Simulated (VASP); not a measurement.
Given:

```yaml
crystal:
  lattice:
    - [3.59325, 0.00000, 0.00000]
    - [-1.79662, 3.11185, 0.00000]
    - [0.00000, 0.00000, 16.01466]
  atoms:
    - { symbol: Ga, position: [0.33351, 0.65308, 0.32593] }
    - { symbol: Ga, position: [0.67013, 0.33649, 0.67625] }
    - { symbol: Ga, position: [0.67312, 0.35365, 0.82251] }
    - { symbol: Ga, position: [0.35281, 0.67708, 0.17011] }
    - { symbol: S, position: [0.31553, 0.64459, 0.89656] }
    - { symbol: S, position: [0.66258, 0.32458, 0.10712] }
    - { symbol: S, position: [0.66029, 0.31917, 0.39272] }
    - { symbol: S, position: [0.33204, 0.69136, 0.60881] }
```

Calculation: PBEsol GGA, VASP's PBE PAW potentials (set 64) (plane waves; VASP 6.6.1). Run with 300 eV cut-off, 6×6×1 Γ-centred mesh, Gaussian smearing of 0.010 eV, potentials Ga_d S.

**Question.** Estimate the energy per atom (σ→0), band gap (on the k-mesh) with the smallest direct gap where there is one.

**Answer.** 
| Item | Result |
|---|---|
| band gap (on the k-mesh) | 1.61 eV |
| smallest direct gap (on the k-mesh) | 1.75 eV |
| energy per atom (σ→0) | -4495 meV/atom |

The absolute energy has meaning only against runs of the same code, potentials and settings.

The structure comes from a computed database's GaS entry; how it stands against other phases isn't given here. The cell was not relaxed at this level, atoms are displaced from their ideal sites.
